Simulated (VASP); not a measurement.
These are PBEsol GGA, VASP's PBE PAW potentials (set 64) (plane waves; VASP) values and carry that method's errors.

The input files of a VASP run:

POSCAR:
```
Ca
1
    0.0000000000     2.4399417597     2.4399417597
    2.4399417597     0.0000000000     2.4399417597
    2.4399417597     2.4399417597     0.0000000000
Ca
1
Direct
  0.0000000000   0.0000000000   0.0000000000
```

**INCAR**
```
PREC = Accurate
ISMEAR = 0   # Gaussian
LREAL = .FALSE.   # projection in real space or not
ISIF = 3
ENCUT = 500
LWAVE = .FALSE.
EDIFF = 1E-6   # SCF stop (eV)
SIGMA = 0.05   # width (eV)
SYSTEM = Ca
NSW = 40
LCHARG = .FALSE.
LASPH = .TRUE.
PSTRESS = 200   # kbar
ALGO = Normal   # blocked Davidson
EDIFFG = -0.02   # ionic stop
GGA = PS
NELM = 100
IBRION = 2   # conjugate gradients
```

KPOINTS:
```
Automatic mesh
0
G
 9 9 9
0 0 0
```

POTCAR, in this order: Ca_sv (PBE.64 set). Program: vasp_std.

Energy and stress use the plane-wave basis of the starting cell.

Problem. What does the run give for the energy per atom (σ→0), volume per atom, band gap (on the k-mesh)?

Solution. 
```
Quantity                                                     Value
------------------------  ----------------------------------------
energy per atom (σ→0)                               -1.416 eV/atom
band gap (on the k-mesh)  none (metal, semimetal or under 0.01 eV)
volume per atom                                      24.36 Å³/atom
```

### OSZICAR
```
...
DAV:   3    -0.138314075281E+01    0.11384E+00   -0.96501E-01   886   0.844E+00    0.930E-01
DAV:   4    -0.139405990962E+01   -0.10919E-01   -0.23185E-02   641   0.191E+00    0.575E-01
DAV:   5    -0.141743698582E+01   -0.23377E-01   -0.51277E-02   925   0.122E+00    0.116E-01
DAV:   6    -0.141728795272E+01    0.14903E-03   -0.36145E-04   670   0.202E-01    0.569E-02
DAV:   7    -0.141720299079E+01    0.84962E-04   -0.22474E-04   977   0.104E-01    0.222E-02
DAV:   8    -0.141721057056E+01   -0.75798E-05   -0.13498E-05   928   0.417E-02    0.348E-03
DAV:   9    -0.141721040304E+01    0.16751E-06   -0.27227E-07   326   0.510E-03
   3 F= 0.16232908E+01 E0= 0.16242885E+01  d E =-.156857E+00
```

The compound is Ca in the fcc structure. This run relaxes it under an external pressure of 20 GPa. Symmetry was kept, so distortions that lower it aren't found.
